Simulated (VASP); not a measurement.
Data:

```yaml
crystal:
  lattice:
    - [3.94255, 0.00000, 0.00000]
    - [0.00000, 3.94255, 0.00000]
    - [0.00000, 0.00000, 3.94255]
  atoms:
    - { symbol: Sr, position: [0.00000, 0.00000, 0.00000] }
    - { symbol: Ti, position: [0.50000, 0.50000, 0.50000] }
    - { symbol: O, position: [0.50000, 0.00000, 0.50000] }
    - { symbol: O, position: [0.00000, 0.50000, 0.50000] }
    - { symbol: O, position: [0.50000, 0.50000, 0.00000] }
```

These are PBE GGA, VASP's PBE PAW potentials (set 64) (plane waves; VASP) values and carry that method's errors. Numerical set-up: 600 eV cut-off, 8×8×8 Γ-centred mesh, Gaussian smearing of 0.050 eV, potentials Sr_sv Ti_sv O.

Stress in GPa, positive for a compressed cell; the cube axes lie along x, y and z, and the ions stay on their sites.

| strain | σxx | σyy | σzz |
|---|---|---|---|
| none | -0.34 | -0.34 | -0.34 |
| εxx = +0.5 %, εyy = +0.5 % | -2.33 | -2.33 | -1.31 |
| εxx = -0.5 %, εyy = -0.5 % | 1.75 | 1.75 | 0.63 |
| εxx = +1.0 %, εyy = +1.0 % | -4.19 | -4.19 | -2.22 |
| εxx = -1.0 %, εyy = -1.0 % | 3.97 | 3.97 | 1.65 |
| εxx = +1.5 %, εyy = +1.5 % | -5.94 | -5.94 | -3.11 |
| εxx = -1.5 %, εyy = -1.5 % | 6.35 | 6.35 | 2.72 |
| εxx = +2.0 %, εyy = +2.0 % | -7.58 | -7.58 | -3.95 |
| εxx = -2.0 %, εyy = -2.0 % | 8.87 | 8.87 | 3.82 |

Fit C11 and C12 to these rows, and predict the stress for εxx = -3.0 %, εyy = -3.0 %.

Least squares on Δσ_i = −C11 ε_i − C12 (ε_j + ε_k) over all components shown gives C11 = 313 GPa and C12 = 97 GPa, and so σxx, σyy, σzz = 11.97, 11.97, 5.48 GPa. The run gave 14.38, 14.38, 6.15 GPa; the difference holds the non-linear terms and numerical noise.

Left out are shears, moved atoms, failed runs and, from the fit, strains over 2.5 %.

The compound is SrTiO3 in the cubic perovskite structure, the ideal cubic form; the compound distorts at low or room temperature.
